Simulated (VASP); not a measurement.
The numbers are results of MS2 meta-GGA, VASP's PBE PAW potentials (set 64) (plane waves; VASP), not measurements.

The input files of a VASP run:

### POSCAR
```
Li2S
5.6379930
  0.0000000000   0.4999999789   0.4999999789
  0.4999999789   0.0000000000   0.4999999789
  0.4999999789   0.4999999789   0.0000000000
Li S
2 1
Cartesian
  0.2499999894   0.2499999894   0.2499999894
  0.7499999683   0.7499999683   0.7499999683
  0.4999999789   0.0000000000   0.4999999789
```

### KPOINTS
```
Regular mesh
0
gamma
  7 7 7
```

### INCAR
```
LREAL  =  .FALSE.   ! projection in real space or not
LWAVE  =  .FALSE.
ISIF  =  2   ! forces and stress, cell fixed
PREC  =  Accurate
LCHARG  =  .FALSE.
ISMEAR  =  0
NELM  =  100   ! most electronic steps
METAGGA  =  MS2
ENCUT  =  520   ! plane-wave cut-off (eV)
SYSTEM  =  Li2S
SIGMA  =  0.05   ! width (eV)
ALGO  =  Normal
EDIFF  =  1E-7   ! SCF stop (eV)
LMIXTAU  =  .TRUE.
LASPH  =  .TRUE.   ! aspherical one-centre terms
```

POTCAR, in this order: Li_sv S (PBE.64 set). Program: vasp_std.

The run wrote:

**OUTCAR**
```
 ion  position               nearest neighbor table
   1  0.250  0.250  0.250-   3 2.44   3 2.44   3 2.44   3 2.44
   2  0.750  0.750  0.750-   3 2.44   3 2.44   3 2.44   3 2.44
   3  0.000  0.000  0.000-   2 2.44   2 2.44   2 2.44   1 2.44   2 2.44   1 2.44   1 2.44   1 2.44
  LATTYP: Found a face centered cubic cell.
 ALAT       =     5.6379927618
 Subroutine PRICEL returns:
 Original cell was already a primitive cell.
 Subroutine GETGRP returns: Found 48 space group operations
The static configuration has the point symmetry O_h .
The dynamic configuration has the point symmetry O_h .
 Subroutine INISYM returns: Found 48 space group operations
 Subroutine IBZKPT returns following result:
 Found     20 irreducible k-points:

 Following reciprocal coordinates:
            Coordinates               Weight
  0.000000  0.000000  0.000000      1.000000
  0.142857  0.000000  0.000000      8.000000
  0.285714  0.000000  0.000000      8.000000
  0.428571  0.000000  0.000000      8.000000
  0.142857  0.142857  0.000000      6.000000
  0.285714  0.142857  0.000000     24.000000
  0.428571  0.142857  0.000000     24.000000
 -0.428571  0.142857  0.000000     24.000000
...
```

**OSZICAR**
```
       N       E                     dE             d eps       ncg     rms          rms(c)
DAV:   1     0.243550383022E+02    0.24355E+02   -0.54587E+03   400   0.111E+03
DAV:   2    -0.191326599511E+02   -0.43488E+02   -0.41271E+02   492   0.189E+02
DAV:   3    -0.244410123982E+02   -0.53084E+01   -0.52925E+01   752   0.525E+01
DAV:   4    -0.245878289278E+02   -0.14682E+00   -0.14670E+00   578   0.109E+01
DAV:   5    -0.245914039500E+02   -0.35750E-02   -0.35747E-02   608   0.133E+00    0.657E+00
DAV:   6    -0.177765318255E+02    0.68149E+01   -0.20997E+00   400   0.182E+01    0.226E+00
DAV:   7    -0.188381913893E+02   -0.10617E+01   -0.96795E-01   404   0.112E+01    0.350E+00
DAV:   8    -0.187742709741E+02    0.63920E-01   -0.68669E-02   414   0.310E+00    0.275E+00
DAV:   9    -0.186959516981E+02    0.78319E-01   -0.18723E-01   400   0.614E+00    0.216E+00
DAV:  10    -0.185532033473E+02    0.14275E+00   -0.67305E-01   400   0.906E+00    0.590E-01
DAV:  11    -0.185323538091E+02    0.20850E-01   -0.30083E-02   490   0.263E+00    0.796E-01
DAV:  12    -0.185564452533E+02   -0.24091E-01   -0.50292E-02   400   0.375E+00    0.229E-01
DAV:  13    -0.185538567028E+02    0.25886E-02   -0.35503E-04   664   0.240E-01    0.227E-01
DAV:  14    -0.185654767497E+02   -0.11620E-01   -0.21123E-03   404   0.739E-01    0.353E-01
DAV:  15    -0.185978375208E+02   -0.32361E-01   -0.28105E-02   402   0.222E+00    0.423E-01
DAV:  16    -0.186061127719E+02   -0.82753E-02   -0.10843E-02   402   0.162E+00    0.256E-01
DAV:  17    -0.186088081935E+02   -0.26954E-02   -0.32021E-03   408   0.746E-01    0.152E-01
DAV:  18    -0.186087454245E+02    0.62769E-04   -0.23942E-04   640   0.174E-01    0.147E-01
DAV:  19    -0.186084269580E+02    0.31847E-03   -0.67050E-05   420   0.136E-01    0.148E-01
DAV:  20    -0.186089380094E+02   -0.51105E-03   -0.39207E-04   404   0.287E-01    0.119E-01
DAV:  21    -0.186089132127E+02    0.24797E-04   -0.22352E-05   466   0.631E-02    0.116E-01
DAV:  22    -0.186089827230E+02   -0.69510E-04   -0.56102E-05   420   0.105E-01    0.805E-02
DAV:  23    -0.186089967593E+02   -0.14036E-04   -0.48866E-05   558   0.759E-02    0.450E-02
DAV:  24    -0.186090231385E+02   -0.26379E-04   -0.29172E-05   526   0.688E-02    0.581E-03
DAV:  25    -0.186090306184E+02   -0.74799E-05   -0.47196E-06   422   0.298E-02    0.423E-03
DAV:  26    -0.186090338581E+02   -0.32397E-05   -0.18388E-06   498   0.168E-02    0.682E-03
DAV:  27    -0.186090333288E+02    0.52925E-06   -0.21295E-07   456   0.691E-03    0.434E-03
DAV:  28    -0.186090327016E+02    0.62728E-06   -0.24513E-07   412   0.652E-03    0.264E-03
DAV:  29    -0.186090328085E+02   -0.10692E-06   -0.37418E-08   238   0.284E-03    0.203E-03
DAV:  30    -0.186090324874E+02    0.32110E-06   -0.21101E-08   206   0.167E-03    0.130E-03
DAV:  31    -0.186090324240E+02    0.63430E-07   -0.11992E-08   206   0.131E-03
   1 F= -.18609032E+02 E0= -.18609032E+02  d E =-.230550E-25
```

OUTCAR:
```
------------------------ aborting loop because EDIFF is reached ----------------------------------------
  FORCE on cell =-STRESS in cart. coord.  units (eV):
  Direction    XX          YY          ZZ          XY          YZ          ZX
  --------------------------------------------------------------------------------------
  Total       -0.0551747     -0.0551747     -0.0551747     -0.0000000      0.0000000     -0.0000000
  in kB       -1.9730438     -1.9730438     -1.9730438     -0.0000000      0.0000000     -0.0000000
  external PRESSURE =      -1.9730438 kB  Pullay stress =       0.0000000 kB
  volume of cell :       44.80
      direct lattice vectors                 reciprocal lattice vectors
     0.000000000  2.818996381  2.818996381    -0.177368089  0.177368089  0.177368089
     2.818996381  0.000000000  2.818996381     0.177368089 -0.177368089  0.177368089
     2.818996381  2.818996381  0.000000000     0.177368089  0.177368089 -0.177368089
 POSITION                                       TOTAL-FORCE (eV/Angst)
 -----------------------------------------------------------------------------------
      1.40950      1.40950      1.40950        -0.000000     -0.000000     -0.000000
      4.22849      4.22849      4.22849         0.000000      0.000000      0.000000
      0.00000      0.00000      0.00000         0.000000      0.000000     -0.000000
 -----------------------------------------------------------------------------------
    total drift:                                0.000000     -0.000000      0.000000
  FREE ENERGIE OF THE ION-ELECTRON SYSTEM (eV)
  ---------------------------------------------------
  free  energy   TOTEN  =       -18.6090324240 eV

  energy  without entropy=      -18.6090324240  energy(sigma->0) =      -18.60903242
```
(Selected blocks of OUTCAR.)

The compound is Li2S in the antifluorite structure. It was relaxed first.
